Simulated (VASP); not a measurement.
A convergence study with VASP on TbN (space group I4mm): a few settings are varied, all else stays as given below, so the limit is that of these other settings. The cell's lengths are 1 % over those of the tabulated start and one atom is moved, so it is off equilibrium.

```
TbN
1.0
    0.00000     2.48730     2.48730
    2.48730     0.00000     2.48730
    2.48730     2.48730     0.00000
Tb N
1 1
Direct
  0.50000   0.50000   0.50000
  0.98782   0.01218   0.01218
```

Method: PBEsol GGA, VASP's PBE PAW potentials (set 64) (plane waves; VASP 6.6.1). The last row used: ADDGRID = .TRUE., 600 eV cut-off, 10×10×10 Γ-centred mesh, Gaussian smearing of 0.050 eV, potentials Tb_3 N.

The 4f electrons are frozen in the core of the lanthanide potential, so 4f levels, which can set the real gap, and their magnetism are missing.

| setting | E (eV/atom) | pressure (GPa) | plane waves |
|---|---|---|---|
| ADDGRID = unset, ENCUT = 300, PREC = Low | -8.5792 | -22.02 | 372 |
| ADDGRID = unset, ENCUT = 300, PREC = Normal | -8.5791 | -22.02 | 372 |
| ADDGRID = .TRUE., ENCUT = 300, PREC = Normal | -8.5791 | -22.02 | 372 |
| ADDGRID = unset, ENCUT = 300, PREC = Accurate | -8.5782 | -22.01 | 372 |
| ADDGRID = .TRUE., ENCUT = 300, PREC = Accurate | -8.5782 | -22.01 | 372 |
| ADDGRID = unset, ENCUT = 400, PREC = Low | -8.5796 | -10.33 | 571 |
| ADDGRID = unset, ENCUT = 400, PREC = Normal | -8.5795 | -10.33 | 571 |
| ADDGRID = .TRUE., ENCUT = 400, PREC = Normal | -8.5795 | -10.33 | 571 |
| ADDGRID = unset, ENCUT = 400, PREC = Accurate | -8.5790 | -10.36 | 571 |
| ADDGRID = .TRUE., ENCUT = 400, PREC = Accurate | -8.5790 | -10.36 | 571 |
| ADDGRID = unset, ENCUT = 500, PREC = Low | -8.5776 | -8.09 | 801 |
| ADDGRID = unset, ENCUT = 500, PREC = Normal | -8.5775 | -8.10 | 801 |
| ADDGRID = .TRUE., ENCUT = 500, PREC = Normal | -8.5775 | -8.10 | 801 |
| ADDGRID = unset, ENCUT = 500, PREC = Accurate | -8.5775 | -8.10 | 801 |
| ADDGRID = .TRUE., ENCUT = 500, PREC = Accurate | -8.5775 | -8.10 | 801 |
| ADDGRID = unset, ENCUT = 600, PREC = Low | -8.5783 | -8.15 | 1037 |
| ADDGRID = unset, ENCUT = 600, PREC = Normal | -8.5781 | -8.15 | 1037 |
| ADDGRID = .TRUE., ENCUT = 600, PREC = Normal | -8.5781 | -8.15 | 1037 |
| ADDGRID = unset, ENCUT = 600, PREC = Accurate | -8.5781 | -8.15 | 1037 |
| ADDGRID = .TRUE., ENCUT = 600, PREC = Accurate | -8.5781 | -8.15 | 1037 |

Left out are rungs that failed or repeat a setting and relaxations that didn't move; long series are thinned to 24 rows.

The structure comes from a computed database's TbN entry (space group no. 225); how it stands against other phases isn't given here. The cell was not relaxed at this level, it is distorted from the ideal structure.
